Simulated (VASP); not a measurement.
Level of theory: PBEsol GGA, VASP's PBE PAW potentials (set 64) (plane waves; VASP).

Input for VASP

**POSCAR**
```
Ta
1
    0.0000000000     2.0879023599     2.0879023599
    2.0879023599    -0.0000000000     2.0879023599
    2.0879023599     2.0879023599    -0.0000000000
Ta
1
Direct
  0.0000000000   0.0000000000   0.0000000000
```

**INCAR**
```
SYSTEM = Ta
PREC = Accurate
ENCUT = 400
EDIFF = 1E-7
NELM = 100
ALGO = Normal
LREAL = .FALSE.
LASPH = .TRUE.
ISMEAR = 0
SIGMA = 0.05
GGA = PS
LMAXMIX = 6
LWAVE = .FALSE.
LCHARG = .FALSE.
LORBIT = 11
ICHARG = 11
```

### KPOINTS
```
k-points along high-symmetry lines
15
Line-mode
Reciprocal
  0.000000   0.000000   0.000000 ! GAMMA
  0.500000   0.000000   0.500000 ! X

  0.500000   0.000000   0.500000 ! X
  0.625000   0.250000   0.625000 ! U

  0.375000   0.375000   0.750000 ! K
  0.000000   0.000000   0.000000 ! GAMMA

  0.000000   0.000000   0.000000 ! GAMMA
  0.500000   0.500000   0.500000 ! L

  0.500000   0.500000   0.500000 ! L
  0.500000   0.250000   0.750000 ! W

  0.500000   0.250000   0.750000 ! W
  0.500000   0.000000   0.500000 ! X
```

POTCAR, in this order: Ta_pv (PBE.64 set). Program: vasp_std. Read from the step before: CHGCAR.

Output

OSZICAR:
```
       N       E                     dE             d eps       ncg     rms          rms(c)
DAV:   1     0.376689561482E+02    0.37669E+02   -0.59854E+03  1620   0.960E+02
DAV:   2    -0.124065755642E+02   -0.50076E+02   -0.49067E+02  2121   0.219E+02
DAV:   3    -0.129946043899E+02   -0.58803E+00   -0.55829E+00  2018   0.235E+01
DAV:   4    -0.130007907160E+02   -0.61863E-02   -0.47510E-02  2034   0.150E+00
DAV:   5    -0.130008777243E+02   -0.87008E-04   -0.86843E-04  1907   0.106E-01
DAV:   6    -0.130008794308E+02   -0.17065E-05   -0.17064E-05  2104   0.101E-02
DAV:   7    -0.130008794677E+02   -0.36950E-07   -0.37438E-07  1832   0.114E-03
   1 F= -.13000879E+02 E0= -.12998519E+02  d E =-.472188E-02
```

**OUTCAR**
```
 val. band max:        6.0872618212   @ k =   0.0268   0.0268   0.0536

 cond. band min:       6.1041960020   @ k =   0.5000   0.4286   0.5714



 k-point     1 :       0.0000    0.0000    0.0000
  band No.  band energies     occupation
      1     -27.8499      2.00000
      2     -27.8499      2.00000
      3     -27.8499      2.00000
      4      -2.6543      2.00000
      5       6.0402      1.91185
      6       6.0402      1.91185
      7       6.0402      1.91185
      8       9.1568      0.00000
      9       9.1568      0.00000

 k-point     2 :       0.0357    0.0000    0.0357
  band No.  band energies     occupation
      1     -27.8651      2.00000
      2     -27.8552      2.00000
      3     -27.8552      2.00000
      4      -2.5826      2.00000
      5       5.9617      1.99991
      6       6.0830      1.37902
      7       6.0830      1.37901
      8       9.0590      0.00000
      9       9.1819      0.00000

 k-point     3 :       0.0714    0.0000    0.0714
  band No.  band energies     occupation
      1     -27.9094      2.00000
      2     -27.8707      2.00000
      3     -27.8707      2.00000
      4      -2.3703      2.00000
      5       5.7390      2.00000
      6       6.2112      0.00174
      7       6.2112      0.00174
      8       8.7772      0.00000
      9       9.2565      0.00000

 k-point     4 :       0.1071    0.0000    0.1071
  band No.  band energies     occupation
      1     -27.9798      2.00000
      2     -27.8956      2.00000
      3     -27.8956      2.00000
      4      -2.0262      2.00000
      5       5.4048      2.00000
      6       6.4241      0.00000
      7       6.4241      0.00000
      8       8.3452      0.00000
      9       9.3786      0.00000

 k-point     5 :       0.1429    0.0000    0.1429
  band No.  band energies     occupation
      1     -28.0715      2.00000
      2     -27.9285      2.00000
      3     -27.9285      2.00000
      4      -1.5658      2.00000
...
```

The density is held fixed in this step, so its total energy and stress have no physical meaning. Unless said otherwise, spin-orbit coupling is left out, though it shifts the bands of the heavy elements here.

The structure comes from a measured Ta entry (Fm-3m) of the Crystallography Open Database, whose conditions weren't checked. It was relaxed first. This is face-centred cubic tantalum, not the stable body-centred cubic phase. It is a metal: the "val. band max" and "cond. band min" lines only give the sampled levels on either side of this run's Fermi level, not a band gap. That Fermi level and the occupations come from filling the k-points on the path alone, so they aren't the metal's true ones; take the Fermi level from a run on a regular mesh.
